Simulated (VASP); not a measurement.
Method: PBE GGA, VASP's PBE PAW potentials (set 64) (plane waves; VASP).

Input for VASP

INCAR:
```
SYSTEM = La
PREC = Accurate; ENCUT = 300; LREAL = F
LASPH = T
EDIFF = 1E-6; NELM = 100; ALGO = Normal
LMAXMIX = 6
ISMEAR = 0; SIGMA = 0.1
GGA = PE
ISIF = 2
LWAVE = F; LCHARG = F
```

### KPOINTS
```
Automatic mesh
0
Gamma
10 10 6
0 0 0
```

### POSCAR
```
La
1.0
  3.7609530000   0.0000000000   0.0000000000
 -1.8804760000   3.2570800000   0.0000000000
  0.0000000000   0.0000000000   6.1062600000
La
2
direct
  0.3355940000   0.6598780000   0.2438970000
  0.6644060000   0.3401220000   0.7561030000
```

POTCAR, in this order: La (PBE.64 set). Program: vasp_std.

What VASP printed:

**OUTCAR**
```
 ion  position               nearest neighbor table
   1  0.336  0.660  0.244-   2 3.65
   2  0.664  0.340  0.756-   1 3.65
  LATTYP: Found a hexagonal cell.
 ALAT       =     3.7609530000
 C/A-ratio  =     1.6235938072
 Subroutine PRICEL returns:
 Original cell was already a primitive cell.
 Subroutine GETGRP returns: Found  2 space group operations
The static configuration has the point symmetry S_2 .
The dynamic configuration has the point symmetry S_2 .
 Subroutine INISYM returns: Found  2 space group operations
 Subroutine IBZKPT returns following result:
 Found    304 irreducible k-points:

 Following reciprocal coordinates:
            Coordinates               Weight
  0.000000  0.000000  0.000000      1.000000
  0.100000  0.000000  0.000000      2.000000
  0.000000  0.100000  0.000000      2.000000
 -0.100000  0.100000  0.000000      2.000000
  0.200000  0.000000  0.000000      2.000000
  0.000000  0.200000  0.000000      2.000000
 -0.200000  0.200000  0.000000      2.000000
  0.300000  0.000000  0.000000      2.000000
...
```

File OSZICAR:
```
       N       E                     dE             d eps       ncg     rms          rms(c)
DAV:   1     0.220718379125E+03    0.22072E+03   -0.60464E+03  9144   0.129E+03
DAV:   2     0.209457708764E+02   -0.19977E+03   -0.19838E+03 13831   0.339E+02
DAV:   3    -0.609516181242E+01   -0.27041E+02   -0.26689E+02 15842   0.138E+02
DAV:   4    -0.942038970405E+01   -0.33252E+01   -0.32620E+01 18217   0.424E+01
DAV:   5    -0.971351725976E+01   -0.29313E+00   -0.29173E+00 14896   0.121E+01    0.328E+00
DAV:   6    -0.971527023611E+01   -0.17530E-02   -0.69518E-01 18225   0.591E+00    0.170E+00
DAV:   7    -0.970930460144E+01    0.59656E-02   -0.71383E-02 16136   0.205E+00    0.899E-01
DAV:   8    -0.970798713816E+01    0.13175E-02   -0.19664E-02 16832   0.116E+00    0.185E-01
DAV:   9    -0.970857554946E+01   -0.58841E-03   -0.15790E-03 18160   0.326E-01    0.136E-01
DAV:  10    -0.970907809720E+01   -0.50255E-03   -0.85956E-04 17785   0.195E-01    0.882E-02
DAV:  11    -0.970942828204E+01   -0.35018E-03   -0.17240E-03 15912   0.273E-01    0.999E-03
DAV:  12    -0.970944065234E+01   -0.12370E-04   -0.11905E-04 18224   0.117E-01    0.927E-03
DAV:  13    -0.970944191043E+01   -0.12581E-05   -0.11755E-05 17984   0.249E-02    0.798E-03
DAV:  14    -0.970944256287E+01   -0.65244E-06   -0.92030E-06 16864   0.215E-02
   1 F= -.97094426E+01 E0= -.97001187E+01  d E =-.186477E-01
```

OUTCAR:
```
------------------------ aborting loop because EDIFF is reached ----------------------------------------
  FORCE on cell =-STRESS in cart. coord.  units (eV):
  Direction    XX          YY          ZZ          XY          YZ          ZX
  --------------------------------------------------------------------------------------
  Total        0.0146735     -0.0210977     -0.0314466     -0.0166957      0.0138172     -0.0129095
  in kB        0.3142996     -0.4519023     -0.6735702     -0.3576124      0.2959583     -0.2765141
  external PRESSURE =      -0.2703910 kB  Pullay stress =       0.0000000 kB
  volume of cell :       74.80
      direct lattice vectors                 reciprocal lattice vectors
     3.760953000  0.000000000  0.000000000     0.265890055  0.153511694  0.000000000
    -1.880476000  3.257080000  0.000000000     0.000000000  0.307023469  0.000000000
     0.000000000  0.000000000  6.106260000     0.000000000  0.000000000  0.163766364
 POSITION                                       TOTAL-FORCE (eV/Angst)
 -----------------------------------------------------------------------------------
      0.02127      2.14928      1.48930        -0.014127      0.015946      0.099340
      1.85921      1.10780      4.61696         0.014127     -0.015946     -0.099340
 -----------------------------------------------------------------------------------
    total drift:                                0.000000     -0.000000      0.000000
  FREE ENERGIE OF THE ION-ELECTRON SYSTEM (eV)
  ---------------------------------------------------
  free  energy   TOTEN  =        -9.7094425629 eV

  energy  without entropy=       -9.6907948153  energy(sigma->0) =       -9.70011869
```
(Selected blocks of OUTCAR.)

### OUTCAR
```
 val. band max:        7.7918852508   @ k =   0.5000   0.3000   0.5000

 cond. band min:       7.8043560980   @ k =   0.4000  -0.4000   0.3333


 Fermi energy:         7.7964014727

 k-point     1 :       0.0000    0.0000    0.0000
  band No.  band energies     occupation
      1     -25.0811      2.00000
      2     -24.8833      2.00000
      3      -9.4370      2.00000
      4      -8.2806      2.00000
      5      -8.2585      2.00000
      6      -8.0981      2.00000
      7      -8.0804      2.00000
      8      -8.0587      2.00000
      9       4.6136      2.00000
     10       6.0517      2.00000
     11       8.8679      0.00000
     12       9.1014      0.00000
     13       9.1261      0.00000
     14       9.3206      0.00000
     15       9.4118      0.00000

 k-point     2 :       0.1000    0.0000    0.0000
  band No.  band energies     occupation
      1     -25.0655      2.00000
      2     -24.8758      2.00000
      3      -9.3964      2.00000
      4      -8.3766      2.00000
      5      -8.3034      2.00000
      6      -8.2004      2.00000
      7      -8.1006      2.00000
      8      -8.0739      2.00000
      9       4.8736      2.00000
     10       6.2879      2.00000
     11       8.4121      0.00000
     12       9.0278      0.00000
     13       9.0966      0.00000
     14       9.2213      0.00000
     15       9.2649      0.00000

 k-point     3 :       0.0000    0.1000    0.0000
  band No.  band energies     occupation
      1     -25.0656      2.00000
      2     -24.8757      2.00000
      3      -9.3970      2.00000
      4      -8.3712      2.00000
      5      -8.3091      2.00000
      6      -8.2034      2.00000
      7      -8.0972      2.00000
      8      -8.0732      2.00000
      9       4.8734      2.00000
     10       6.2848      2.00000
     11       8.4192      0.00000
     12       9.0178      0.00000
     13       9.0886      0.00000
     14       9.2104      0.00000
     15       9.2680      0.00000
...
```

At this cut-off the stress carries a Pulay error, which pulls relaxed volumes low.

The structure was generated: La was put into an ordered model structure, which need not be its known phase. The cell was not relaxed at this level, atoms are displaced from their ideal sites.
